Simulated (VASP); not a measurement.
Method: vdW-DF2, VASP's PBE PAW potentials (set 64) (plane waves; VASP 6.6.1).

VASP ran on this input.

### INCAR
```
! general
SYSTEM   = Yb
PREC     = Accurate
ENCUT    = 520   ! plane-wave cut-off (eV)
LREAL    = .FALSE.
LASPH    = .TRUE.   ! aspherical one-centre terms
ICHARG   = 11

! electronic loop
EDIFF    = 1E-7   ! SCF stop (eV)
NELM     = 100   ! most electronic steps
ALGO     = Normal
LMAXMIX  = 6   ! l cut-off of mixed one-centre charges

! smearing
ISMEAR   = 0
SIGMA    = 0.05   ! width (eV)

! functional
GGA      = ML
LUSE_VDW = .TRUE.
AGGAC    = 0.0
ZAB_VDW  = -1.8867

! output
LWAVE    = .FALSE.
LCHARG   = .FALSE.
LORBIT   = 11
```

**KPOINTS**
```
k-points along high-symmetry lines
15
Line-mode
Reciprocal
  0.000000   0.000000   0.000000 ! GAMMA
  0.500000   0.000000   0.500000 ! X

  0.500000   0.000000   0.500000 ! X
  0.625000   0.250000   0.625000 ! U

  0.375000   0.375000   0.750000 ! K
  0.000000   0.000000   0.000000 ! GAMMA

  0.000000   0.000000   0.000000 ! GAMMA
  0.500000   0.500000   0.500000 ! L

  0.500000   0.500000   0.500000 ! L
  0.500000   0.250000   0.750000 ! W

  0.500000   0.250000   0.750000 ! W
  0.500000   0.000000   0.500000 ! X
```

File POSCAR:
```
Yb
1
   -0.0000000000     2.7277491677     2.7277491677
    2.7277491677     0.0000000000     2.7277491677
    2.7277491677     2.7277491677    -0.0000000000
Yb
1
Direct
  0.0000000000   0.0000000000   0.0000000000
```

POTCAR, in this order: Yb_2 (PBE.64 set). Program: vasp_std. Read from the step before: CHGCAR.

Output

OSZICAR:
```
       N       E                     dE             d eps       ncg     rms          rms(c)
DAV:   1     0.554205531229E+01    0.55421E+01   -0.44340E+03  1520   0.863E+02
DAV:   2     0.989488448319E+00   -0.45526E+01   -0.44109E+01  1744   0.500E+01
DAV:   3     0.948198150006E+00   -0.41290E-01   -0.40258E-01  2144   0.505E+00
DAV:   4     0.948090530132E+00   -0.10762E-03   -0.10754E-03  1960   0.204E-01
DAV:   5     0.948090385920E+00   -0.14421E-06   -0.14415E-06  2040   0.601E-03
DAV:   6     0.948090385936E+00    0.16257E-10   -0.10633E-09  1904   0.192E-04
   1 F= 0.94809039E+00 E0= 0.94945083E+00  d E =-.272088E-02
```

File OUTCAR:
```
 val. band max:        1.4908275831   @ k =   0.5000   0.3214   0.6786

 cond. band min:       1.4996918358   @ k =   0.3482   0.3482   0.6964



 k-point     1 :       0.0000    0.0000    0.0000
  band No.  band energies     occupation
      1     -21.6774      2.00000
      2     -21.6774      2.00000
      3     -21.6774      2.00000
      4      -3.4454      2.00000
      5       4.2765      0.00000
      6       4.2765      0.00000
      7       4.2765      0.00000
      8       6.1643      0.00000

 k-point     2 :       0.0357    0.0000    0.0357
  band No.  band energies     occupation
      1     -21.6806      2.00000
      2     -21.6786      2.00000
      3     -21.6786      2.00000
      4      -3.4093      2.00000
      5       4.2223      0.00000
      6       4.2944      0.00000
      7       4.2944      0.00000
      8       6.0977      0.00000

 k-point     3 :       0.0714    0.0000    0.0714
  band No.  band energies     occupation
      1     -21.6901      2.00000
      2     -21.6821      2.00000
      3     -21.6821      2.00000
      4      -3.3017      2.00000
      5       4.0704      0.00000
      6       4.3480      0.00000
      7       4.3480      0.00000
      8       5.9044      0.00000

 k-point     4 :       0.1071    0.0000    0.1071
  band No.  band energies     occupation
      1     -21.7054      2.00000
      2     -21.6877      2.00000
      3     -21.6877      2.00000
      4      -3.1244      2.00000
      5       3.8468      0.00000
      6       4.4381      0.00000
      7       4.4381      0.00000
      8       5.6046      0.00000

 k-point     5 :       0.1429    0.0000    0.1429
  band No.  band energies     occupation
      1     -21.7254      2.00000
      2     -21.6951      2.00000
      3     -21.6951      2.00000
      4      -2.8809      2.00000
      5       3.5810      0.00000
      6       4.5654      0.00000
      7       4.5654      0.00000
      8       5.2290      0.00000
...
```

The 4f electrons are frozen in the core of the Yb_2 potential, so the 4f levels are missing from the bands. In divalent Yb this shell is full and carries no moment. The band edges printed above come only from the sampled points of the path, without spin–orbit coupling, and the few meV between them are no sign of a real gap: fcc Yb is metallic at ambient pressure. The density is held fixed in this step, so its total energy and stress have no physical meaning.

The crystal is elemental Yb in the fcc structure. It was relaxed first.
